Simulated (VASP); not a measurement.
Consider the following.

```xyz
2
Lattice="0.0000 2.4590 2.4590 2.4590 0.0000 2.4590 2.4590 2.4590 0.0000" Properties=species:S:1:pos:R:3 pbc="T T T"
Eu     0.0000     0.0000     0.0000
O      2.4590     2.4590     2.4590
```

These are r2SCAN+rVV10, VASP's PBE PAW potentials (set 64) (plane waves; VASP 6.6.1) values and carry that method's errors. Run with 520 eV cut-off, 10×10×10 Γ-centred mesh, tetrahedra with Blöchl corrections, potentials Eu_2 O.

The 4f electrons are frozen in the core of the lanthanide potential, so 4f levels, which can set the real gap, and their magnetism are missing.

**Question.** Tabulate the total density of states (states/eV per cell) against energy (eV; zero at the valence-band maximum or, without a gap, the Fermi level).

**Answer.** 
(E (eV), DOS (states/eV)): (-9.96, 0.00); (-9.48, 0.00); (-9.12, 0.00); (-8.64, 0.00); (-8.28, 0.00); (-7.80, 0.00); (-7.44, 0.00); (-6.96, 0.00); (-6.60, 0.00); (-6.12, 0.00); (-5.76, 0.00); (-5.28, 0.00); (-4.92, 0.00); (-4.44, 0.00); (-4.08, 0.00); (-3.60, 0.00); (-3.24, 0.00); (-2.76, 0.00); (-2.40, 0.39); (-1.92, 1.77); (-1.56, 2.88); (-1.08, 2.80); (-0.72, 2.89); (-0.24, 3.38); (0.12, 0.00); (0.60, 0.00); (0.96, 0.00); (1.44, 0.00); (1.80, 0.00); (2.28, 0.00); (2.64, 0.00); (3.12, 0.01); (3.48, 0.13); (3.96, 0.22); (4.32, 0.30); (4.80, 0.39); (5.16, 0.46); (5.64, 0.62); (6.00, 1.01); (6.48, 0.93)
Within 2 eV below the valence-band maximum the largest weight inside VASP's projection spheres is O p, then Eu p.

The compound is EuO in the rock salt structure. It was relaxed first, which changed the volume by -12 %.
